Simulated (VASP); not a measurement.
# BeSnP$_{2}$ in VASP 6.6.1, single-point calculation

INCAR

```
ISIF = 2
PREC = Accurate
LWAVE = .FALSE.
NELM = 90
ALGO = Fast
ISPIN = 2
LREAL = .FALSE.
NSW = 0
IBRION = -1
MAGMOM = -3 3 3 -3
NBANDS = 21
ENCUT = 520
SIGMA = 0.02
LCHARG = .FALSE.
NELECT = 27
GGA = PE
ISMEAR = -1
EDIFF = 1E-7
LASPH = .TRUE.
```

KPOINTS

```
KPOINTS created by Atomic Simulation Environment
0
Gamma
8 8 8
0 0 0
```

POSCAR

```
Be Sn P
 1.0000000000000000
     1.8420989152806244    1.0635363046111868    6.4112875820999999
    -1.8420989152806244    1.0635363046111868    6.4112875820999999
     0.0000000000000000   -2.1270726092223726    6.4112875820999999
 Be  Sn  P
   1   1   2
Cartesian
  1.8420989152806244  1.0635363046111868  6.5435916667462788
 -0.0000000000000000  0.0000000000000003  9.4377861198778454
  0.0000000000000000  0.0000000000000002  6.9796299700870872
  0.0000000000000001  0.0000000000000008 17.1095396314137886
```

The recommended PBE PAW datasets give the neutral cell 26 valence electrons.

Command

```
mpirun -np 1 vasp_std
```

Predict the outcome of this run.

It converged. Results: pressure 30.9 GPa; largest force 1.90 eV/Å; magnetic moment of the cell 0.00 μB.

OSZICAR

```
N       E                     dE             d eps       ncg     rms          rms(c)
DAV:   1     0.206959715758E+03    0.20696E+03   -0.12559E+04  5614   0.148E+03
DAV:   2     0.151333701414E+02   -0.19183E+03   -0.18310E+03  5606   0.398E+02
DAV:   3    -0.665352595787E+01   -0.21787E+02   -0.21242E+02  6698   0.112E+02
DAV:   4    -0.745177396931E+01   -0.79825E+00   -0.79439E+00  6779   0.219E+01
DAV:   5    -0.747172857268E+01   -0.19955E-01   -0.19945E-01  7206   0.371E+00    0.184E+01
RMM:   6    -0.107845701447E+02   -0.33128E+01   -0.47220E+00  6487   0.123E+01    0.756E+00
RMM:   7    -0.111302541740E+02   -0.34568E+00   -0.10820E+00  7611   0.691E+00    0.347E+00
RMM:   8    -0.111888891236E+02   -0.58635E-01   -0.48037E-01  7700   0.348E+00    0.153E+00
RMM:   9    -0.111915189442E+02   -0.26298E-02   -0.13243E-01  8399   0.232E+00    0.707E-01
RMM:  10    -0.111897967999E+02    0.17221E-02   -0.26224E-02  8276   0.119E+00    0.217E-01
RMM:  11    -0.111903346262E+02   -0.53783E-03   -0.61135E-03  7907   0.496E-01    0.103E-01
RMM:  12    -0.111904263307E+02   -0.91705E-04   -0.14472E-03  8293   0.243E-01    0.477E-02
RMM:  13    -0.111904493319E+02   -0.23001E-04   -0.30045E-04  8801   0.111E-01    0.287E-02
RMM:  14    -0.111904578238E+02   -0.84919E-05   -0.50557E-05  8098   0.488E-02    0.121E-02
RMM:  15    -0.111904604689E+02   -0.26451E-05   -0.11109E-05  8125   0.222E-02    0.361E-03
RMM:  16    -0.111904608580E+02   -0.38904E-06   -0.29105E-06  8612   0.104E-02    0.167E-03
RMM:  17    -0.111904608829E+02   -0.24955E-07   -0.43251E-07  6631   0.461E-03
   1 F= -.11190461E+02 E0= -.11188896E+02  d E =-.313045E-02  mag=     0.0000
```

Standard output (part)

```
POSCAR found type information on POSCAR BeSnP
 POSCAR found :  3 types and       4 ions
 LDA part: xc-table for (Slater+PW92), standard interpolation
 POSCAR, INCAR and KPOINTS ok, starting setup
 WAVECAR not read
 entering main loop
 the old and the new charge density differ
    0.184E+01
WARNING in EDDRMM: call to ZHEGV failed, returncode =   8  4     20
```

The cell is charged and sits in a uniform background.

On sound settings PBE gives a gap of 0.18 eV on its mesh and a pressure of 6.5 GPa for the intended cell.

Cost: the VASP run behind this (4 atoms in its input) needed 12 min of wall time on one MPI rank of Intel Xeon Platinum 8488C. The host was shared with other jobs, which can slow a run.
